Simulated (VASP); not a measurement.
Wanted: the native input for a VASP 6.6.1 run.

* Task: single point
* Functional: PBE
* Dispersion: D3(BJ)
* Potentials or basis: VASP PAW PBE potentials, release 64 (Nb_sv, S, C, H, O)
* Cutoff: 520 eV
* k mesh: 3 × 3 × 1
* Occupations: fermi-dirac, width 0.05 eV
* Spin: no spin polarisation
* Dipole correction: no
* Further INCAR settings: LREAL = Auto; ALGO = Fast; EDIFF = 1e-06; NBANDS = 68

The structure of Nb4HCS8O lies in POSCAR:

```
Nb4HCS8O
1.0
    6.7000000000      0.0000000000      0.0000000000
   -3.3500000000      5.8023700000      0.0000000000
    0.0000000000      0.0000000000     15.1500000000
Nb S C H O
4 8 1 1 1
Direct
    0.0228185745     -0.0062732987      0.1606204620
    0.0270928835      0.4667230804      0.1622178218
    0.5387335874      0.0091686673      0.1475775578
    0.5585614326      0.5136004770      0.1474323432
    0.3778361813      0.1871648999      0.2548514851
    0.3794051655      0.1688103310      0.0593069307
    0.3707038098      0.6253479182      0.2590825083
    0.3973272169      0.6920275680      0.0502706271
    0.8516875150      0.1282407016      0.2577425743
    0.9130584965      0.2093110229      0.0503498350
    0.8978909404      0.6610057614      0.2659207921
    0.9072119633      0.6629015385      0.0645478548
    0.4039355760      0.1811845849      0.3829240924
    0.5734345044      0.2884510984      0.4051155116
    0.2422320160      0.0281953753      0.4271485149
```

The cell was built by a generator and needn't be a form met in nature.

One way to write it, as run:

INCAR

```
SYSTEM = Nb4HCS8O
PREC     = Accurate       ! precision mode
ENCUT    = 520            ! plane-wave cutoff, eV
EDIFF    = 1E-6           ! SCF threshold, eV
ISMEAR   = -1             ! smearing method
SIGMA    = 0.05           ! smearing width, eV
LREAL    = Auto         
LASPH    = .TRUE.         ! aspherical terms in the spheres
NELM     = 100            ! most SCF steps
ALGO     = Fast           ! electronic algorithm
ISIF     = 2              ! what is computed and relaxed
LWAVE    = .FALSE.        ! write WAVECAR
LCHARG   = .FALSE.        ! write CHGCAR
GGA      = PE             ! functional
IVDW     = 12             ! dispersion correction
NBANDS   = 68             ! bands
```

KPOINTS

```
regular mesh
0
G
  3 3 1
  0 0 0
```

Potentials or basis: VASP PAW PBE potentials, release 64 (Nb_sv, S, C, H, O).

Run with:

```sh
$ cat potpaw_PBE.64/Nb_sv/POTCAR potpaw_PBE.64/S/POTCAR potpaw_PBE.64/C/POTCAR potpaw_PBE.64/H/POTCAR potpaw_PBE.64/O/POTCAR > POTCAR
$ mpirun -np 1 vasp_std > vasp.out
```

Results of the run:

The largest force is 5.440 eV/Å and the band gap on the k mesh is none (metal or under the smearing width). The dispersion energy per atom is -0.262 eV.

Caveat: the k mesh is coarse (spacing up to 0.36 Å⁻¹), so the values aren't converged; the standard files for N, O and F lose accuracy on very short bonds; an odd number of electrons without spin polarisation forces a metal; a magnetic or distorted state may lie lower.

Wall time 5.6 min on 1 thread of Intel(R) Xeon(R) 6975P-C (Granite Rapids) (shared host), peak memory 0.71 GiB.
